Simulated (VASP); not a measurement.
Input of a VASP 6.6.1 run:

The input INCAR:

```
ALGO = Normal
EDIFF = 1E-6
ENCUT = 520
GGA = PS
ISIF = 2
ISMEAR = 0
ISPIN = 2
LASPH = T
LCHARG = F
LDAU = T
LDAUJ = 0 0
LDAUL = 3 -1
LDAUPRINT = 1
LDAUTYPE = 2
LDAUU = 8 0
LMAXMIX = 6
LORBIT = 11
LREAL = F
LWAVE = F
MAGMOM = -2.03 0
NELM = 120
PREC = Accurate
SIGMA = 0.05
```

KPOINTS

```
k-points
0
Gamma
  6 6 6
```

The input POSCAR:

```
GdSe
1.0
    0.0000000000      2.8855003600      2.8855003600
    2.8855003600      0.0000000000      2.8855003600
    2.8855003600      2.8855003600      0.0000000000
Gd Se
1 1
Direct
    0.5000000000      0.5000000000      0.5000000000
    0.0000000000      0.0000000000      0.0000000000
```

Potentials or basis: VASP PAW PBE potentials, release 64 (Gd, Se).

The run is started by

```console
$ cat potpaw_PBE.64/Gd/POTCAR potpaw_PBE.64/Se/POTCAR > POTCAR
$ mpirun -np 1 vasp_std > vasp.out
```

(1) Predict the site moments.

(2) What does it give for the pressure?

Results:

(1) Gd -6.90; Se +0.05 μB.

(2) -0.4 GPa.

Caveat: the PAW data sets were made with another functional, which shifts forces and pressure a little; a cell with one magnetic atom can't hold antiferromagnetic order, which such compounds often take.

The PBEsol+U single point behind this (2 atoms in its input) took 52 s of wall time on one MPI rank of Intel Xeon Platinum 8488C (Sapphire Rapids). The host was shared, so the time is rough.
